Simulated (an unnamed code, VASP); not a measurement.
# CrTe (NiAs prototype) in two plane-wave programs, part 2 of 2

One calculation is typed for both programs; each brings its own data sets. How far apart do they land? The start cell is built, not measured: As first built, before any earlier steps moved the atoms or strained the cell (in the runner's words): NiAs prototype, lattice guessed from radii. The cell is taken from a series of runs on this material, whose earlier steps may have relaxed, scaled, displaced or heated it; both programs get it as it stands.

VASP 6.6.1 and the unnamed code.

So far: The structure; the unnamed code: single point, PBE0.

## 3. VASP: single point, PBE0

Level of this step: PBE0, spin-polarised from a ferromagnetic start; plane waves and PAW (Cr_pv, Te) (VASP).

The same cell, functional, mesh and smearing now go to VASP, with its own data sets.

Lines of VASP's logs that name or quote its potential files are left out.

The run reads the wave functions of an earlier VASP run, which isn't shown here.

The input, INCAR:

```
SYSTEM = CrTe
PREC = Accurate
ENCUT = 400
EDIFF = 1E-06
NELM = 100
ISMEAR = -1
SIGMA = 0.05
LREAL = .FALSE.
ALGO = Normal
LHFCALC = .TRUE.
AEXX = 0.25
GGA = PE
LASPH = .TRUE.
NBANDS = 57
ISPIN = 2
MAGMOM = 3.99 3.99 3.99 3.99 -0.24 -0.24 -0.24 -0.24
LMAXMIX = 4
PRECFOCK = Fast
LORBIT = 11
LWAVE = .FALSE.
LCHARG = .FALSE.
KPAR = 4
NCORE = 4
ISIF = 2
```

The input, POSCAR:

```
CrTe
1.0
   -4.2105897660     -0.0000295520      0.0000000000
    0.0000000000      0.0000000000     -6.4576068410
    0.0000511860     -7.2929554060      0.0000000000
Cr Te
4 4
Direct
    0.5000000000      0.0000000000      0.5000000000
    0.0000000000      0.0000000000      0.0000000000
    0.5000000000      0.5000000000      0.5000000000
    0.0000000000      0.5000000000      0.0000000000
    0.5000000010      0.7500000000      0.1666666660
    0.0000000000      0.7500000000      0.6666666660
    0.0000000000      0.2500000000      0.3333333340
    0.4999999990      0.2500000000      0.8333333340
```

The input, KPOINTS:

```
Automatic mesh
0
Gamma
4 3 3
0 0 0
```

The projector-augmented-wave data sets are Cr_pv and Te (PBE family, release 64).

The run is started by

```bash
$ mpirun -np 16 vasp_std
```

Numbers of over 12 decimals in the logs are rounded to 6 here.

What it wrote:

```text
[banner, memory and clock lines left out]
running   16 mpi-ranks, on    1 nodes
 distrk:  each k-point on    4 cores,    4 groups
 distr:  one band on    4 cores,    1 groups

 POSCAR found type information on POSCAR CrTe
 POSCAR found :  2 types and       8 ions
 LDA part: xc-table for (Slater+PW92), standard interpolation
 found WAVECAR, reading the header
 POSCAR, INCAR and KPOINTS ok, starting setup
 FFT: planning ... GRIDC
 FFT: planning ... GRID_SOFT
 FFT: planning ... GRID
 reading WAVECAR
 the WAVECAR file was read successfully
 initial charge from wavefunction
 entering main loop
       N       E                     dE             d eps       ncg     rms          rms(c)
DAV:   1    -0.772499027434E+02   -0.77250E+02   -0.44697E+00  3387   0.108E+01    0.213E+01
DAV:   2    -0.774863660058E+02   -0.23646E+00   -0.40404E-01  3242   0.284E+00    0.139E+01
DAV:   3    -0.775037675431E+02   -0.17402E-01   -0.57833E-02  3258   0.146E+00    0.857E+00
DAV:   4    -0.775065601475E+02   -0.27926E-02   -0.42924E-03  3261   0.262E-01    0.514E+00
DAV:   5    -0.775073039497E+02   -0.74380E-03   -0.11035E-03  3333   0.194E-01    0.304E+00
DAV:   6    -0.775099802191E+02   -0.26763E-02   -0.57823E-04  3236   0.811E-02    0.185E+00
DAV:   7    -0.775113206025E+02   -0.13404E-02   -0.44856E-04  3181   0.743E-02    0.112E+00
DAV:   8    -0.775114531882E+02   -0.13259E-03   -0.33291E-04  3144   0.375E-02    0.677E-01
DAV:   9    -0.775115129133E+02   -0.59725E-04   -0.27585E-04  3329   0.270E-02    0.403E-01
DAV:  10    -0.775115647004E+02   -0.51787E-04   -0.24156E-04  3296   0.244E-02    0.245E-01
DAV:  11    -0.775116075887E+02   -0.42888E-04   -0.20865E-04  3259   0.224E-02    0.147E-01
DAV:  12    -0.775116428519E+02   -0.35263E-04   -0.17612E-04  3132   0.206E-02    0.924E-02
DAV:  13    -0.775116713313E+02   -0.28479E-04   -0.14575E-04  3026   0.189E-02    0.582E-02
DAV:  14    -0.775116941644E+02   -0.22833E-04   -0.11840E-04  3013   0.171E-02    0.420E-02
[...]
DAV:  19    -0.775117529822E+02   -0.66677E-05   -0.35292E-05  2419   0.968E-03    0.179E-02
DAV:  20    -0.775117580797E+02   -0.50976E-05   -0.27160E-05  2230   0.857E-03    0.159E-02
DAV:  21    -0.775117619812E+02   -0.39015E-05   -0.20811E-05  2002   0.761E-03    0.140E-02
DAV:  22    -0.775117649355E+02   -0.29543E-05   -0.15879E-05  1868   0.661E-03    0.123E-02
DAV:  23    -0.775117671933E+02   -0.22578E-05   -0.12099E-05  1766   0.575E-03    0.109E-02
DAV:  24    -0.775117689080E+02   -0.17147E-05   -0.92184E-06  1654   0.493E-03    0.947E-03
DAV:  25    -0.775117702159E+02   -0.13079E-05   -0.69519E-06  1644   0.430E-03    0.841E-03
DAV:  26    -0.775117711983E+02   -0.98237E-06   -0.52093E-06  1539   0.373E-03
   1 F= -.77511771E+02 E0= -.77511472E+02  d E =-.597600E-03  mag=    16.0000
```

Parts of OUTCAR (step 3):

```text
ion  position               nearest neighbor table
   1  0.500  0.000  0.500-   6 2.92   7 2.92   6 2.92   7 2.92   5 2.92   8 2.92
   2  0.000  0.000  0.000-   5 2.92   8 2.92   5 2.92   8 2.92   6 2.92   7 2.92
   3  0.500  0.500  0.500-   6 2.92   7 2.92   6 2.92   7 2.92   5 2.92   8 2.92
   4  0.000  0.500  0.000-   5 2.92   8 2.92   5 2.92   8 2.92   6 2.92   7 2.92
   5  0.500  0.750  0.167-   2 2.92   4 2.92   2 2.92   4 2.92   3 2.92   1 2.92
   6  0.000  0.750  0.667-   1 2.92   3 2.92   1 2.92   3 2.92   2 2.92   4 2.92
   7  0.000  0.250  0.333-   1 2.92   3 2.92   1 2.92   3 2.92   2 2.92   4 2.92
   8  0.500  0.250  0.833-   2 2.92   4 2.92   2 2.92   4 2.92   3 2.92   1 2.92

  LATTYP: Found a simple orthorhombic cell.
 ALAT       =     4.2105897661
 B/A-ratio  =     1.5336585133
 C/A-ratio  =     1.7320508079

 Subroutine GETGRP returns: Found  8 space group operations
 (whereof  4 operations were pure point group operations)

The static configuration has the point symmetry C_2h.
 The point group associated with its full space group is D_2h.

 Found     12 irreducible k-points:

   k-points           NKPTS =     12   k-points in BZ     NKDIM =     36   number of bands    NBANDS=     57

   dimension x,y,z NGX =    28 NGY =   42 NGZ =   48
   dimension x,y,z NGXF=    56 NGYF=   84 NGZF=   96

   ENCUT  =  400.0 eV  29.40 Ry    5.42 a.u.   6.87 10.53 11.89*2*pi/ulx,y,z

   NELECT =      72.0000    total number of electrons

 k-points in reciprocal lattice and weights: Automatic mesh
   0.00000000  0.00000000  0.00000000       0.028
   0.25000000  0.00000000  0.00000000       0.056
   0.50000000  0.00000000  0.00000000       0.028
   0.00000000  0.33333333  0.00000000       0.056
   0.25000000  0.33333333  0.00000000       0.111
   0.50000000  0.33333333  0.00000000       0.056
   0.00000000  0.00000000  0.33333333       0.056
   0.25000000  0.00000000  0.33333333       0.111
   0.50000000  0.00000000  0.33333333       0.056
   0.00000000  0.33333333  0.33333333       0.111
   0.25000000  0.33333333  0.33333333       0.222
   0.50000000  0.33333333  0.33333333       0.111

  exchange ACFDT corr.  =         0.00000000  see jH, gK, PRB 81, 115126

 average (electrostatic) potential at core
       1 -62.0948       2 -62.0948       3 -62.0948       4 -62.0948       5 -83.6547
       6 -83.6547       7 -83.6547       8 -83.6547

 E-fermi :   6.6871

 spin component 1
 k-point     1 :       0.0000    0.0000    0.0000
  band No.  band energies     occupation
    ...
     40       4.8927      1.00000
     41       5.1801      1.00000
     42       5.3280      1.00000
     43       5.4047      1.00000
     44       6.2325      0.99989
     45       7.3161      0.00000
     46       8.6927      0.00000
     47       8.8000      0.00000
     48       8.8924      0.00000
     49       9.4475      0.00000
    ...

 k-point     2 :       0.2500    0.0000    0.0000
  band No.  band energies     occupation
    ...
     41       4.7999      1.00000
     42       5.1456      1.00000
     43       5.9738      1.00000
     44       6.1415      0.99998
     45       6.3531      0.99875
     46       7.4972      0.00000
     47       7.6006      0.00000
     48       7.9271      0.00000
     49       9.0479      0.00000
     50      11.6322      0.00000
    ...

 k-point     3 :       0.5000    0.0000    0.0000
  band No.  band energies     occupation
    ...
     42       4.8617      1.00000
     43       6.3396      0.99904
     44       6.3396      0.99904
     45       6.3912      0.99731
     46       6.3912      0.99731
     47       7.1790      0.00005
     48       7.1790      0.00005
     49       9.3647      0.00000
     50       9.3647      0.00000
     51      12.6947      0.00000
    ...

 k-point     4 :       0.0000    0.3333    0.0000
  band No.  band energies     occupation
    ...
     39       4.3869      1.00000
     40       4.4741      1.00000
     41       5.3329      1.00000
     42       6.1024      0.99999
     43       6.4449      0.99219
     44       7.0429      0.00081
     45       7.5341      0.00000
     46       7.8368      0.00000
     47       8.2285      0.00000
     48       8.3697      0.00000
    ...

 k-point     5 :       0.2500    0.3333    0.0000
  band No.  band energies     occupation
    ...
     40       4.7953      1.00000
     41       4.9475      1.00000
     42       5.2016      1.00000
     43       5.6695      1.00000
     44       5.7971      1.00000
     45       7.0504      0.00070
     46       7.7484      0.00000
     47       7.9468      0.00000
     48       8.2812      0.00000
     49      10.5733      0.00000
    ...

 k-point     6 :       0.5000    0.3333    0.0000
  band No.  band energies     occupation
    ...
     40       4.1847      1.00000
     41       4.8699      1.00000
     42       4.8699      1.00000
     43       5.3786      1.00000
     44       5.3786      1.00000
     45       7.2828      0.00001
     46       7.2828      0.00001
     47       8.5050      0.00000
     48       8.5050      0.00000
     49      10.9382      0.00000
    ...

  Total       -4.3211293     -4.1357011     -3.4806764     -0.0000013      0.0000000      0.0000000
  in kB      -34.9132077    -33.4150135    -28.1226434     -0.0000105      0.0000000      0.0000000
  external PRESSURE =     -32.1502882 kB  Pullay stress =       0.0000000 kB

  energy-cutoff  :      400.00
  volume of cell :      198.30
      direct lattice vectors                 reciprocal lattice vectors
    -4.210589766 -0.000029552  0.000000000    -0.237496421 -0.000001667  0.000000000
     0.000000000  0.000000000 -6.457606841     0.000000000  0.000000000 -0.154856129
     0.000051186 -7.292955406  0.000000000     0.000000962 -0.137118623  0.000000000

 POSITION                                       TOTAL-FORCE (eV/Angst)
 -----------------------------------------------------------------------------------
     -2.10527     -3.64649      0.00000        -0.000000      0.000000     -0.000000
      0.00000      0.00000      0.00000        -0.000000      0.000000      0.000000
     -2.10527     -3.64649     -3.22880         0.000000      0.000000      0.000000
      0.00000      0.00000     -3.22880         0.000000      0.000000      0.000000
     -2.10529     -1.21551     -4.84321        -0.000000      0.064135     -0.000000
      0.00003     -4.86197     -4.84321        -0.000000      0.064135     -0.000000
      0.00002     -2.43099     -1.61440         0.000000     -0.064135      0.000000
     -2.10525     -6.07748     -1.61440         0.000000     -0.064135      0.000000
 -----------------------------------------------------------------------------------
    total drift:                                0.000001      0.000000      0.000000

  FREE ENERGIE OF THE ION-ELECTRON SYSTEM (eV)
  ---------------------------------------------------
  free  energy   TOTEN  =       -77.5117711983 eV

  energy  without entropy=      -77.5111735981  energy(sigma->0) =      -77.51147240

 total charge
# of ion       s       p       d       tot
------------------------------------------
    1        0.200   6.141   4.173  10.514
    2        0.200   6.141   4.173  10.514
    3        0.200   6.141   4.173  10.514
    4        0.200   6.141   4.173  10.514
    5        1.323   2.170   0.031   3.524
    6        1.323   2.170   0.031   3.524
    7        1.323   2.170   0.031   3.524
    8        1.323   2.170   0.031   3.524
--------------------------------------------------
tot          6.092  33.244  16.817  56.153

 magnetization (x)
# of ion       s       p       d       tot
------------------------------------------
    1        0.047   0.032   3.869   3.948
    2        0.047   0.032   3.869   3.948
    3        0.047   0.032   3.869   3.948
    4        0.047   0.032   3.869   3.948
    5        0.003  -0.285   0.018  -0.264
    6        0.003  -0.285   0.018  -0.264
    7        0.003  -0.285   0.018  -0.264
    8        0.003  -0.285   0.018  -0.264
--------------------------------------------------
tot          0.203  -1.012  15.548  14.739

[... 6 further parts left out ...]
```

The k-mesh is coarse for unscreened exact exchange, which converges slowly with it.

## 4. Differences

Known differences besides the potentials themselves: exact exchange at q = 0 is treated differently, which shows on coarse meshes; VASP keeps PBE cores, the unnamed code makes them for the functional; the data sets hold 120 valence electrons in the unnamed code (on its default PAW (the set named soft_2) files) and 72 in VASP; the cutoff is 420 eV in the unnamed code and 400 eV in VASP; VASP takes a coarser grid for exact exchange (PRECFOCK = Fast); site moments are counted in spheres of each program's own size. Total energies have different zeros and are not compared.

Both answers:

| quantity | unnamed code | VASP | difference |
| --- | --- | --- | --- |
| total moment (μB) | 16.00 | 16.00 | 0.00 |
| moment on Cr1 (μB) | 3.99 | 3.95 | +0.04 |
| moment on Cr2 (μB) | 3.99 | 3.95 | +0.04 |
| moment on Cr3 (μB) | 3.99 | 3.95 | +0.04 |
| moment on Cr4 (μB) | 3.99 | 3.95 | +0.04 |
| moment on Te5 (μB) | -0.24 | -0.26 | +0.02 |
| moment on Te6 (μB) | -0.24 | -0.26 | +0.02 |
| moment on Te7 (μB) | -0.24 | -0.26 | +0.02 |
| moment on Te8 (μB) | -0.24 | -0.26 | +0.02 |

## 5. What came out

| Property | Result |
| --- | --- |
| difference in total moment (single point, PBE0) | 0 μB |

**Reading.** The difference in total moment is 0 μB (single point, PBE0). The data sets hold unlike numbers of valence electrons (120 in the unnamed code and 72 in VASP), so part of the differences may come from the potentials. How closely two codes agree says nothing of how well the functional describes the real material.

[Lines on the potential files, build, host, timing and source positions are cut from VASP's logs without a mark.]

[Logs are printed without paths, hosts, clocks, repeated set-up lines and the standing remarks that a program may print on its own settings, such as how far it seeks lower states.]

[Hosts, paths, dates, database ids (printed as entryN), source tags and the programs' standing remarks are cut or masked in the printed files.]

[VASP runs that did not converge can be left out without a line of their own.]
